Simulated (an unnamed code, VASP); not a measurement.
# Cross-check of WS2 (armchair WS2 ribbon N=8 bare edges) between VASP and the unnamed code, part 3 of 3

Wanted: the spread between two codes on one cell, functional and k mesh. Of the first pair: The structure shown is the start of the unnamed-code relaxation below; VASP solves that cell, so the two are compared at the walk's first step.

VASP 6.6.1 and the unnamed code.

So far. Step 4 (Comparison): The forces differ by 32 meV/Å r.m.s., which is 4.9 % of the r.m.s. force of 0.651 eV/Å (both taken over all components). Moments aren't recorded for both runs of this pair, so they may hold unlike magnetic states. Step 5 (unnamed code: relaxation, PBE): This is the run of step 2 again, met here at its other cell.

## 6. VASP: single point, PBE, cell relaxed in part, pair 2

Level of this step: PBE, zero-moment start; plane waves and PAW (W, S) (VASP).

The same cell, functional, mesh and smearing now go to VASP, with its own data sets.

Contents of INCAR:

```
SYSTEM = WS2
PREC = Accurate
ENCUT = 600
EDIFF = 1E-06
NELM = 200
ISMEAR = -1
SIGMA = 0.05
LREAL = .FALSE.
ALGO = Normal
GGA = PE
NBANDS = 108
ISPIN = 2
MAGMOM = -0 0 -0 0 0 -0 0 -0 0 0 -0 -0 0 0 -0 -0 -0 -0 0 0 -0 -0 0 0
LASPH = .TRUE.
LMAXMIX = 4
LORBIT = 11
LWAVE = .FALSE.
LCHARG = .FALSE.
ISIF = 2
GGA_COMPAT = .FALSE.
KPAR = 4
```

Contents of POSCAR:

```
WS2
1.0
   18.1300000000      0.0000000000      0.0000000000
    0.0000000000     10.1400000000      0.0000000000
    0.0000000000      0.0000000000      5.4757910924
W S
8 16
Direct
    0.2067914031      0.5000000000      0.0315748075
    0.3678518784      0.5000000000      0.9917227990
    0.5439346606      0.5000000000      0.0016181201
    0.7258512659      0.5000000000      0.0106222058
    0.2741487341      0.5000000000      0.5106222058
    0.4560653394      0.5000000000      0.5016181201
    0.6321481216      0.5000000000      0.4917227990
    0.7932085969      0.5000000000      0.5315748075
    0.1863735306      0.6569603566      0.3225502156
    0.1863735306      0.3430396434      0.3225502156
    0.3655494971      0.6511078902      0.3345023109
    0.3655494971      0.3488921098      0.3345023109
    0.5432022585      0.6558529340      0.3341796559
    0.5432022585      0.3441470660      0.3341796559
    0.7182635165      0.6613295357      0.3243321833
    0.7182635165      0.3386704643      0.3243321833
    0.2817364835      0.6613295357      0.8243321833
    0.2817364835      0.3386704643      0.8243321833
    0.4567977415      0.6558529340      0.8341796559
    0.4567977415      0.3441470660      0.8341796559
    0.6344505029      0.6511078902      0.8345023109
    0.6344505029      0.3488921098      0.8345023109
    0.8136264694      0.6569603566      0.8225502156
    0.8136264694      0.3430396434      0.8225502156
```

Contents of KPOINTS:

```
Automatic mesh
0
Gamma
1 1 15
0 0 0
```

Potentials, in the order of the species: W and S (PBE family, release 64).

Run with:

```console
$ mpirun -np 4 vasp_std
```

What it wrote:

```text
[banner, memory and clock lines left out]
running    4 mpi-ranks, on    1 nodes
[...]
[... a notice as in an earlier step ...]

 LDA part: xc-table for (Slater+PW92), standard interpolation
 POSCAR, INCAR and KPOINTS ok, starting setup
[...]
entering main loop
       N       E                     dE             d eps       ncg     rms          rms(c)
DAV:   1     0.100520147427E+04    0.10052E+04   -0.57593E+04  3456   0.119E+03
DAV:   2    -0.499122130819E+02   -0.10551E+04   -0.98818E+03  4896   0.232E+02
DAV:   3    -0.191186330235E+03   -0.14127E+03   -0.13906E+03  4248   0.879E+01
DAV:   4    -0.195714930695E+03   -0.45286E+01   -0.44922E+01  4584   0.175E+01
[...]
DAV:  24    -0.181397823398E+03   -0.43864E-05   -0.48914E-07  2884   0.113E-03    0.173E-03
DAV:  25    -0.181397825086E+03   -0.16877E-05   -0.24975E-07  2848   0.803E-04    0.168E-03
DAV:  26    -0.181397825220E+03   -0.13393E-06   -0.53838E-08  2308   0.457E-04
   1 F= -.18139783E+03 E0= -.18139545E+03  d E =-.476039E-02  mag=    -0.0000
```

From OUTCAR (step 6):

```text
  Total       -1.7635403     -1.0468220     -1.5976047      0.0000000      0.0000000      0.0000000
  in kB       -2.8068121     -1.6660989     -2.5427127      0.0000000      0.0000000      0.0000000
  external PRESSURE =      -2.3385412 kB  Pullay stress =       0.0000000 kB

 POSITION                                       TOTAL-FORCE (eV/Angst)
 -----------------------------------------------------------------------------------
      3.74913      5.07000      0.17290         0.113042      0.000000     -0.006562
      6.66915      5.07000      5.43047        -0.039865      0.000000     -0.028760
      9.86154      5.07000      0.00886        -0.008344      0.000000      0.003052
     13.15968      5.07000      0.05816        -0.042734      0.000000      0.016992
      4.97032      5.07000      2.79606         0.042734      0.000000      0.016992
      8.26846      5.07000      2.74676         0.008344      0.000000      0.003052
     11.46085      5.07000      2.69257         0.039865      0.000000     -0.028760
     14.38087      5.07000      2.91079        -0.113042      0.000000     -0.006562
      3.37895      6.66158      1.76622         0.012686     -0.014320      0.003710
      3.37895      3.47842      1.76622         0.012686      0.014320      0.003710
      6.62741      6.60223      1.83166        -0.000938     -0.066439     -0.009285
      6.62741      3.53777      1.83166        -0.000938      0.066439     -0.009285
      9.84826      6.65035      1.82990         0.000015     -0.063826     -0.001930
      9.84826      3.48965      1.82990         0.000015      0.063826     -0.001930
[...]
-----------------------------------------------------------------------------------
    total drift:                               -0.000000      0.000000     -0.000185

  FREE ENERGIE OF THE ION-ELECTRON SYSTEM (eV)
  ---------------------------------------------------
  free  energy   TOTEN  =      -181.3978252196 eV

  energy  without entropy=     -181.3930648270  energy(sigma->0) =     -181.39544502

 magnetization (x)
# of ion       s       p       d       tot
------------------------------------------
    1        0.000  -0.000   0.000   0.000
    2       -0.000   0.000  -0.000  -0.000
    3       -0.000  -0.000  -0.000  -0.000
    4       -0.000  -0.000  -0.000  -0.000
    5       -0.000  -0.000  -0.000  -0.000
    6       -0.000  -0.000  -0.000  -0.000
    7       -0.000   0.000  -0.000  -0.000
    8        0.000  -0.000   0.000   0.000
    9       -0.000  -0.000   0.000  -0.000
   10       -0.000  -0.000   0.000  -0.000
   11       -0.000   0.000   0.000   0.000
   12       -0.000   0.000   0.000   0.000
   13       -0.000  -0.000   0.000  -0.000
[...]
--------------------------------------------------
tot         -0.000  -0.000   0.000   0.000

[... 1 part as in an earlier step ...]

[... 2 further parts left out ...]
[key lines of the parts left out:]
E-fermi :  -0.3431
```

## 7. Side by side

What differs besides the data sets and the points named for the pairs above, as far as they apply: the data sets hold 208 valence electrons in the unnamed code (on its default PAW (the set named soft_2) files) and 144 in VASP; the cutoff is 420 eV in the unnamed code and 600 eV in VASP; the unnamed code's pressure holds a Pulay correction, VASP's none. Total energies have different zeros and are not compared.

The two programs side by side:

```tsv
quantity	unnamed code	VASP	difference
pressure (GPa)	0.04	-0.23	+0.27
```

Forces on 7 of the 24 atoms, those with the largest forces and the largest differences (eV/Å; atoms numbered as in POSCAR):

```tsv
atom	unnamed code x, y, z	VASP x, y, z
W1	0.013, 0.000, -0.028	0.113, 0.000, -0.007
W8	-0.013, 0.000, -0.028	-0.113, 0.000, -0.007
S11	0.008, 0.000, -0.008	-0.001, -0.066, -0.009
S12	0.008, 0.000, -0.008	-0.001, 0.066, -0.009
S13	-0.001, -0.001, -0.002	0.000, -0.064, -0.002
S21	-0.008, 0.000, -0.008	0.001, -0.066, -0.009
S22	-0.008, 0.000, -0.008	0.001, 0.066, -0.009
```

The forces differ by 32 meV/Å r.m.s., where the r.m.s. force is 0.012 eV/Å in the unnamed code and 0.034 eV/Å in VASP: the atoms lie near their places of rest in the unnamed code, so a percentage would say little (all taken over all components).

## 8. Summary of results

* r.m.s. force difference (single point, PBE, start cell, pair 1): 4.9 % of the r.m.s. force
* r.m.s. force difference (single point, PBE, cell relaxed in part, pair 2): 32 meV/Å

**Reading.** The r.m.s. force difference is 32 meV/Å (single point, PBE, cell relaxed in part, pair 2), beyond the 12 meV/Å picked in this series as the mark of a large difference. The data sets hold unlike numbers of valence electrons (208 in the unnamed code and 144 in VASP), so part of the differences may come from the potentials. What causes the difference of the single point, PBE, start cell, pair 1 pair stays open here. What causes the difference of the single point, PBE, cell relaxed in part, pair 2 pair stays open here. How closely two codes agree says nothing of how well the functional describes the real material.

[Lines on the potential files, build, host, timing and source positions are cut from VASP's logs without a mark.]

[Logs are printed without paths, hosts, clocks, repeated set-up lines and the standing remarks that a program may print on its own settings, such as how far it seeks lower states.]

[Hosts, paths, dates, database ids (printed as entryN), source tags and the programs' standing remarks are cut or masked in the printed files.]

[VASP runs that did not converge can be left out without a line of their own.]
